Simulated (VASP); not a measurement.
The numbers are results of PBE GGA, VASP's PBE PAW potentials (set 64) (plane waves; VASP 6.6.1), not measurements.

A VASP calculation is set up with these files.

### POSCAR
```
MgO
1
    0.0000000000     2.1471000000     2.1471000000
    2.1471000000     0.0000000000     2.1471000000
    2.1471000000     2.1471000000     0.0000000000
Mg O
1 1
Direct
  0.0000000000   0.0000000000   0.0000000000
  0.5000000000   0.5000000000   0.5000000000
```

KPOINTS:
```
Automatic mesh
0
Gamma
10 10 10
0 0 0
```

INCAR:
```
SYSTEM = MgO
PREC = Accurate; ENCUT = 520; LREAL = .FALSE.
LASPH = .TRUE.
EDIFF = 1E-6; NELM = 100; ALGO = Normal
IMIX = 1; AMIX = 0.05; BMIX = 1.0
ISMEAR = 0; SIGMA = 0.05
GGA = PE
ISIF = 2
LWAVE = .FALSE.; LCHARG = .FALSE.
```

POTCAR, in this order: Mg O (PBE.64 set). Program: vasp_std.

**Question.** Estimate the energy per atom (σ→0), pressure, band gap (on the k-mesh).

**Answer.** 
```json
{
 "energy per atom (σ→0)": "-5.951 eV/atom",
 "band gap (on the k-mesh)": "4.17 eV",
 "pressure": "-4.79 GPa"
}
```

### OSZICAR
```
...
DAV:  49    -0.119026403279E+02    0.18380E-04   -0.73363E-06   792   0.335E-02    0.361E-01
DAV:  50    -0.119026265415E+02    0.13786E-04   -0.65632E-06   792   0.321E-02    0.344E-01
DAV:  51    -0.119026166079E+02    0.99336E-05   -0.58904E-06   792   0.308E-02    0.328E-01
DAV:  52    -0.119026098959E+02    0.67120E-05   -0.53022E-06   776   0.294E-02    0.312E-01
DAV:  53    -0.119026058673E+02    0.40287E-05   -0.47832E-06   792   0.282E-02    0.297E-01
DAV:  54    -0.119026040619E+02    0.18054E-05   -0.43228E-06   784   0.270E-02    0.283E-01
DAV:  55    -0.119026040871E+02   -0.25247E-07   -0.39150E-06   784   0.258E-02
   1 F= -.11902604E+02 E0= -.11902604E+02  d E =-.533780E-21
```

The compound is MgO in the rock salt structure. The cell was not relaxed at this level. The run is one of a series of settings (AMIX = 0.05, BMIX = 1.0, IMIX = 1 against the base run), some of them coarse on purpose.
